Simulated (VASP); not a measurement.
# RbAgS2 (Amm2) in VASP: reference runs

Aim: a first look at RbAgS2 with PBE, on the cell as given.

All numbers are computed with VASP 6.6.1; they aren't measurements. Logs are shortened: lines on timing, memory, paths and dates and some standing lists are left out, and cuts for length are marked.

### Step 1. Starting point

The structure is orthorhombic, space group Amm2 (No. 38). The conventional cell has a = 4.374 Å, b = 5.537 Å, c = 7.379 Å, α = 90.00°, β = 90.00°, γ = 90.00°. Rb (site symmetry mm2) has 8 S at 3.24 to 3.26 Å and 6 Ag at 3.58 to 3.63 Å as nearest neighbours. Ag (site symmetry mm2) is surrounded by 4 S at 2.38 to 2.43 Å. Around S (site symmetry m) lie 1 S at 1.71 Å.

The cell was built by a generator and needn't be a form met in nature.

### Step 2. Single point, PBE

INCAR

```
SYSTEM = RbAgS2
PREC = Accurate
ENCUT = 520
EDIFF = 1E-7
ISMEAR = -1
SIGMA = 0.05
LREAL = .False.
LASPH = .True.
NELM = 80
ALGO = Normal
ISIF = 2
LWAVE = .False.
LCHARG = .False.
GGA = PE
NBANDS = 24
```

KPOINTS

```
Automatic mesh
0
Gamma
  6 6 6
  0 0 0
```

POSCAR

```
RbAgS2
1.0
    4.3743746700      0.0000000000      0.0000000000
    0.0000000000      2.7684514500      3.6895026600
    0.0000000000     -2.7684514500      3.6895026600
Rb Ag S
1 1 2
Direct
    0.0000000000      0.9987024100      0.9987024100
    0.5000000000      0.6146306400      0.6146306400
    0.5000000000      0.1516903600      0.4599756300
    0.5000000000      0.4599756300      0.1516903600
```

Potentials or basis: VASP PAW PBE potentials, release 64 (Rb_sv, Ag, S).

Command:

```bash
$ cat potpaw_PBE.64/Rb_sv/POTCAR potpaw_PBE.64/Ag/POTCAR potpaw_PBE.64/S/POTCAR > POTCAR
$ mpirun -np 1 vasp_std > vasp.out
```

OUTCAR:

```text
SYSTEM = RbAgS2
   PREC = Accurate
   ENCUT = 520
   EDIFF = 1E-7
   ISMEAR = -1
   LREAL = .False.
   LASPH = .True.
   NELM = 80
   ISIF = 2
   GGA = PE

 ion  position               nearest neighbor table
   1  0.000  0.999  0.999-   3 3.24   4 3.24   3 3.24   4 3.24   3 3.26   4 3.26   3 3.26   4 3.26
                             2 3.58   2 3.58   2 3.63   2 3.63   2 3.63   2 3.63
   2  0.500  0.615  0.615-   3 2.38   4 2.38   3 2.43   4 2.43   1 3.58   1 3.58   1 3.63   1 3.63
                             1 3.63   1 3.63
   3  0.500  0.152  0.460-   4 1.71   2 2.38   2 2.43   1 3.24   1 3.24   1 3.26   1 3.26
   4  0.500  0.460  0.152-   3 1.71   2 2.38   2 2.43   1 3.24   1 3.24   1 3.26   1 3.26

  LATTYP: Found a base centered orthorhombic cell.
 ALAT       =     5.5369029000
 B/A-ratio  =     1.3326954533
 C/A-ratio  =     0.7900399825

  Lattice vectors:

 A1 = (   0.0000000000,   2.7684514500,  -3.6895026600)
 A2 = (   0.0000000000,   2.7684514500,   3.6895026600)
 A3 = (   4.3743746700,   0.0000000000,   0.0000000000)

Analysis of symmetry for initial positions (statically):
=====================================================================
 Subroutine PRICEL returns:
 Original cell was already a primitive cell.

 Routine SETGRP: Setting up the symmetry group for a
 base centered orthorhombic supercell.

 Subroutine GETGRP returns: Found  4 space group operations
 (whereof  4 operations were pure point group operations)
 out of a pool of  8 trial point group operations.

The static configuration has the point symmetry C_2v.

Analysis of symmetry for dynamics (positions and initial velocities):
=====================================================================
 Subroutine PRICEL returns:
 Original cell was already a primitive cell.

 Routine SETGRP: Setting up the symmetry group for a
 base centered orthorhombic supercell.

 Subroutine GETGRP returns: Found  4 space group operations
 (whereof  4 operations were pure point group operations)
 out of a pool of  8 trial point group operations.

The dynamic configuration has the point symmetry C_2v.

 Subroutine INISYM returns: Found  4 space group operations
 (whereof  4 operations are pure point group operations),
 and found     1 'primitive' translations

----------------------------------------------------------------------------------------

                                     Primitive cell

  volume of cell :      89.3616

  direct lattice vectors                    reciprocal lattice vectors
     4.374374670  0.000000000  0.000000000     0.228604104  0.000000000  0.000000000
     0.000000000  2.768451450  3.689502660     0.000000000  0.180606382  0.135519620
     0.000000000 -2.768451450  3.689502660     0.000000000 -0.180606382  0.135519620

  length of vectors
     4.374374670  4.612673120  4.612673120     0.228604104  0.225796884  0.225796884

  position of ions in fractional coordinates (direct lattice)
     0.000000000  0.998702410  0.998702410
     0.500000000  0.614630640  0.614630640
     0.500000000  0.151690360  0.459975630
     0.500000000  0.459975630  0.151690360

  ion indices of the primitive-cell ions
   primitive index   ion index
                 1           1
                 2           2
                 3           3
                 4           4

----------------------------------------------------------------------------------------

 KPOINTS: Automatic mesh

Automatic generation of k-mesh.
 Grid dimensions read from file:
 generate k-points for:    6    6    6

 Generating k-lattice:

  Cartesian coordinates                     Fractional coordinates (reciprocal lattice)
     0.038100684  0.000000000  0.000000000     0.166666667  0.000000000  0.000000000
     0.000000000  0.030101064  0.022586603     0.000000000  0.166666667  0.000000000
     0.000000000 -0.030101064  0.022586603     0.000000000  0.000000000  0.166666667

  Length of vectors
     0.038100684  0.037632814  0.037632814

  Shift w.r.t. Gamma in fractional coordinates (k-lattice)
     0.000000000  0.000000000  0.000000000

 Subroutine IBZKPT returns following result:
 ===========================================

 Found     52 irreducible k-points:

 Following reciprocal coordinates:
            Coordinates               Weight
  0.000000  0.000000  0.000000      1.000000
  0.166667  0.000000  0.000000      2.000000
  0.333333  0.000000  0.000000      2.000000
  0.500000  0.000000  0.000000      1.000000
  0.000000  0.166667  0.000000      4.000000
  0.166667  0.166667  0.000000      8.000000
[... 16 lines left out ...]
  0.333333  0.333333  0.166667      8.000000
  0.500000  0.333333  0.166667      4.000000
 [... further k-points ...]
   k-points           NKPTS =     52   k-points in BZ     NKDIM =     52   number of bands    NBANDS=     24
   number of dos      NEDOS =    301   number of ions     NIONS =      4
   total plane-waves  NPLWV =  46656
   dimension x,y,z NGX =    36 NGY =   36 NGZ =   36
   dimension x,y,z NGXF=    72 NGYF=   72 NGZF=   72
   ions per type =               1   1   2
   NGX,Y,Z   is equivalent  to a cutoff of  13.68, 12.97, 12.97 a.u.
   NGXF,Y,Z  is equivalent  to a cutoff of  27.36, 25.95, 25.95 a.u.
 SYSTEM =  RbAgS2
   PREC   = accura    normal or accurate (medium, high low for compatibility)
   ISTART =      0    job   : 0-new  1-cont  2-samecut
   ICHARG =      2    charge: 1-file 2-atom 10-const
   ISPIN  =      1    spin polarized calculation?
   LNONCOLLINEAR =      F non collinear calculations
   LSORBIT =      F    spin-orbit coupling
   LASPH  =      T    aspherical Exc in radial PAW
   ENCUT  =  520.0 eV  38.22 Ry    6.18 a.u.   8.13  8.58  8.58*2*pi/ulx,y,z
   NELM   =     80;   NELMIN=  2; NELMDL= -5     # of ELM steps
   EDIFF  = 0.1E-06   stopping-criterion for ELM
   LREAL  =      F    real-space projection
   EDIFFG = 0.1E-05   stopping-criterion for IOM
   NSW    =      0    number of steps for IOM
   IBRION =     -1    ionic relax: 0-MD 1-quasi-New 2-CG
   NFREE  =      0    steps in history (QN), initial steepest desc. (CG)
   ISIF   =      2    stress and relaxation
   ISYM   =      2    0-nonsym 1-usesym 2-fastsym
   POTIM  = 0.5000    time-step for ionic-motion
   TEBEG  =    0.0;   TEEND  =   0.0 temperature during run
   PSTRESS=    0.0 pullay stress
   NELECT =      32.0000    total number of electrons
   NUPDOWN=      -1.0000    fix difference up-down
   EMIN   =  10.00;   EMAX   =-10.00  energy-range for DOS
   EFERMI =   0.00;   METHOD = LEGACY
   ISMEAR =    -1;   SIGMA  =   0.05  broadening in eV -4-tet -1-fermi 0-gaus
   EFERMI_NEDOS =   21; number of points for ismear=-14 and -15
   IALGO  =     38    algorithm
   IMIX   =      4    mixing-type and parameters
     AMIX     =   0.40;   BMIX     =  1.00
     AMIX_MAG =   1.60;   BMIX_MAG =  1.00
  volume/ion in A,a.u.               =      22.34       150.76
  Fermi-wavevector in a.u.,A,eV,Ry     =   1.162540  2.196882 18.388265  1.351499
  Thomas-Fermi vector in A             =   2.299100
   LORBIT       =      0    0 simple, 1 ext, 2 COOP (PROOUT), +10 PAW based schemes
   GGA     = PE    functional components
   LHFCALC =     F    Hartree Fock is set to
   AEXX    =    0.0000 exact exchange contribution
   IVDW    =     0    specifies the selected vdW correction
   LEPSILON=     F    determine dielectric tensor
   LRPA    =     F    only Hartree local field effects (RPA)
 non-spin polarized calculation
  energy-cutoff  :      520.00
  volume of cell :       89.36
 maximum number of plane-waves:      2460
 NGX is ok and might be reduce to    36
   NGX = 17   NGY = 17   NGZ = 17

 number of electron      32.0000003 magnetization

 Free energy of the ion-electron system (eV)
  ---------------------------------------------------
  ext. energy  EPLUGINS =         0.00000000
  ---------------------------------------------------
  free energy    TOTEN  =       -10.25504749 eV

  energy without entropy =      -10.25305231  energy(sigma->0) =      -10.25404990

 E-fermi :   5.8410     XC(G=0):  -9.4639

 val. band max:        5.8300285191   @ k =   0.5000   0.5000   0.5000
 cond. band min:       5.9144894013   @ k =   0.5000   0.3333   0.3333
 fundamental gap:      0.0844608822
 Fermi energy:         5.8410374665

 k-point     1 :       0.0000    0.0000    0.0000
  band No.  band energies     occupation
      1     -22.0361      2.00000
      2     -13.4396      2.00000
      3      -6.5927      2.00000
      4      -6.2947      2.00000
      5      -6.2530      2.00000
      6      -5.9037      2.00000
[... 16 lines left out ...]
     23      10.6107      0.00000
     24      11.5519      0.00000

 k-point     2 :       0.1667    0.0000    0.0000
  band No.  band energies     occupation
      1     -22.0319      2.00000
      2     -13.4458      2.00000
      3      -6.5386      2.00000
      4      -6.3552      2.00000
      5      -6.2151      2.00000
      6      -5.9362      2.00000
[... 16 lines left out ...]
     23      10.6922      0.00000
     24      12.0335      0.00000

 k-point     3 :       0.3333    0.0000    0.0000
  band No.  band energies     occupation
      1     -22.0235      2.00000
      2     -13.4584      2.00000
      3      -6.4306      2.00000
      4      -6.3971      2.00000
      5      -6.1784      2.00000
      6      -6.0347      2.00000
[... 16 lines left out ...]
     23      11.4758      0.00000
     24      11.9062      0.00000
[... 514 lines left out ...]
 k-point    23 :       0.3333    0.3333    0.1667
  band No.  band energies     occupation
      1     -22.0168      2.00000
      2     -13.3720      2.00000
      3      -6.8066      2.00000
      4      -6.3507      2.00000
      5      -6.2741      2.00000
      6      -5.7975      2.00000
[... 16 lines left out ...]
     23      11.8217      0.00000
     24      12.7533      0.00000

 k-point    24 :       0.5000    0.3333    0.1667
  band No.  band energies     occupation
      1     -22.0131      2.00000
      2     -13.3673      2.00000
      3      -6.8246      2.00000
      4      -6.3471      2.00000
      5      -6.1924      2.00000
      6      -5.9432      2.00000
[... 16 lines left out ...]
     23      12.5705      0.00000
     24      12.6952      0.00000

 [... further k-points ...]

------------------------ aborting loop because EDIFF is reached ----------------------------------------

  FORCE on cell =-STRESS in cart. coord.  units (eV):
  Direction    XX          YY          ZZ          XY          YZ          ZX
  --------------------------------------------------------------------------------------
  -------------------------------------------------------------------------------------
  Total        3.1790231     28.6205305     11.5039425      0.0000000      0.0000000      0.0000000
  in kB       56.9972049    513.1419832    206.2559898      0.0000000      0.0000000      0.0000000
  external PRESSURE =     258.7983926 kB  Pullay stress =       0.0000000 kB

 VOLUME and BASIS-vectors are now :
 -----------------------------------------------------------------------------
  energy-cutoff  :      520.00
  volume of cell :       89.36
      direct lattice vectors                 reciprocal lattice vectors
     4.374374670  0.000000000  0.000000000     0.228604104  0.000000000  0.000000000
     0.000000000  2.768451450  3.689502660     0.000000000  0.180606382  0.135519620
     0.000000000 -2.768451450  3.689502660     0.000000000 -0.180606382  0.135519620

 POSITION                                       TOTAL-FORCE (eV/Angst)
 -----------------------------------------------------------------------------------
      0.00000      0.00000      7.36943         0.000000      0.000000      0.097394
      2.18719      0.00000      4.53536         0.000000      0.000000      1.292364
      2.18719     -0.85347      2.25674         0.000000    -14.104128     -0.694879
      2.18719      0.85347      2.25674         0.000000     14.104128     -0.694879
 -----------------------------------------------------------------------------------
    total drift:                                0.000000     -0.000000     -0.000452

  FREE ENERGIE OF THE ION-ELECTRON SYSTEM (eV)
  ---------------------------------------------------
  free  energy   TOTEN  =       -10.2550474878 eV

  energy  without entropy=      -10.2530523078  energy(sigma->0) =      -10.25404990
```

It took 1.7 min on 1 thread of Intel Xeon Platinum 8259CL at 2.50GHz (Skylake/Cascade Lake), shared host; peak memory 0.27 GiB.

Results:

| Property | Result |
| --- | --- |
| Free energy | -10.2550 eV |
| Pressure | 25.9 GPa |
| Largest force | 14.121 eV/Å |
| Band gap on the k mesh | none (metal or under the smearing width) |

Forces in eV/Å, atoms in the order of the input:
```
Rb    0.000   0.000   0.097
Ag    0.000   0.000   1.292
S     0.000 -14.104  -0.695
S     0.000  14.104  -0.695
```

Stress tensor (GPa, compression positive):
```
 5.70  0.00  0.00
 0.00 51.31  0.00
 0.00  0.00 20.63
```

Caveat: so large a pressure means that the cell lies far from this level's equilibrium, or that cutoff or potentials fall short; forces of over 1 eV/Å show positions far from the minimum, so gaps and moduli don't describe the material at rest.
